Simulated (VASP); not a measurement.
Given:

```
Rb
1.0
   -1.91999     1.91999     1.91999
    1.91999    -1.91999     1.91999
    1.91999     1.91999    -1.91999
Rb
1
Direct
  0.00000   0.00000   0.00000
```

Level of theory: PBE GGA, VASP's PBE PAW potentials (set 64) (plane waves; VASP). Settings: 500 eV cut-off, 13×13×13 Γ-centred mesh, first-order Methfessel-Paxton smearing of 0.10 eV, potentials Rb_sv.

Energy and stress use the plane-wave basis of the starting cell.

The ions, cell shape and volume at an external pressure of 30.0 GPa are relaxed. Give the cell that the relaxation ends in.

```
Rb
1.0
   -1.79358     1.79358     1.79358
    1.79358    -1.79358     1.79358
    1.79358     1.79358    -1.79358
Rb
1
Direct
  0.00000   0.00000   0.00000
```
Space group Im-3m (229), at a tolerance of 0.03 Å.

How do energy and volume change from the first to the last step?

The energy (σ→0) changes by +798.6 meV/atom and the volume by -18.5 %, in 4 ionic steps.

This is Rb held in the bcc structure, which isn't its stable phase at 30 GPa. The starting cell is already compressed, at a pressure of about 20 GPa, so the changes aren't those from ambient pressure. Symmetry was kept, so distortions that lower it aren't found.
